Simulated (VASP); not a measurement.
Given:

```xyz
4
Lattice="1.5980 -2.7679 0.0000 1.5980 2.7679 0.0000 0.0000 0.0000 5.1655" Properties=species:S:1:pos:R:3 pbc="T T T"
Zn     1.5980    -0.9226     2.5920
Zn     1.5980     0.9226     0.0093
O      1.5980    -0.9226     4.5467
O      1.5980     0.9226     1.9639
```

These are LDA (Ceperley-Alder, Perdew-Zunger), VASP's LDA PAW potentials (set 64) (plane waves; VASP) values and carry that method's errors. Numerical set-up: 600 eV cut-off, 12×12×6 Γ-centred mesh, Gaussian smearing of 0.050 eV, potentials Zn O.

Each row applies one change to this cell, which was relaxed at other settings and keeps the small stress of the first row; at a fixed cut-off the stress holds a Pulay part, so it need not integrate to ΔE exactly. Stress is in GPa, positive when the cell is compressed; gaps are those on the k-mesh, and 0.00 means metallic.

```csv
change,ΔE (meV/atom),σxx,σyy,σzz,"largest shear component, with its sign (GPa)",gap (eV)
none,0.0,-0.27,-0.27,-0.17,0.00,0.80
shear strain γ_xy = +0.5 % with the ions relaxed,0.0,-0.28,-0.27,-0.22,-0.21,0.79
shear strain γ_xy = -0.5 % with the ions relaxed,0.0,-0.28,-0.27,-0.22,0.21,0.79
shear strain γ_xy = +1.0 % with the ions relaxed,0.1,-0.29,-0.27,-0.21,-0.41,0.79
shear strain γ_xy = -1.0 % with the ions relaxed,0.1,-0.29,-0.27,-0.21,0.41,0.79
shear strain γ_xy = +1.5 % with the ions relaxed,0.3,-0.31,-0.27,-0.20,-0.62,0.78
shear strain γ_xy = -1.5 % with the ions relaxed,0.3,-0.31,-0.27,-0.20,0.62,0.78
shear strain γ_xy = +2.0 % with the ions relaxed,0.6,-0.29,-0.28,-0.26,-0.83,0.77
shear strain γ_xy = -2.0 % with the ions relaxed,0.6,-0.29,-0.28,-0.26,0.83,0.77
shear strain γ_xy = +2.5 % with the ions relaxed,0.9,-0.31,-0.28,-0.27,-1.03,0.77
shear strain γ_xy = -2.5 % with the ions relaxed,0.9,-0.31,-0.28,-0.27,1.03,0.77
shear strain γ_xy = +3.0 % with the ions relaxed,1.3,-0.33,-0.28,-0.29,-1.24,0.76
shear strain γ_xy = -3.0 % with the ions relaxed,1.3,-0.33,-0.28,-0.29,1.24,0.76
```

Failed runs are left out, and for metals the shear rows, which the mesh's noise covers.

The compound is ZnO in the wurtzite structure.
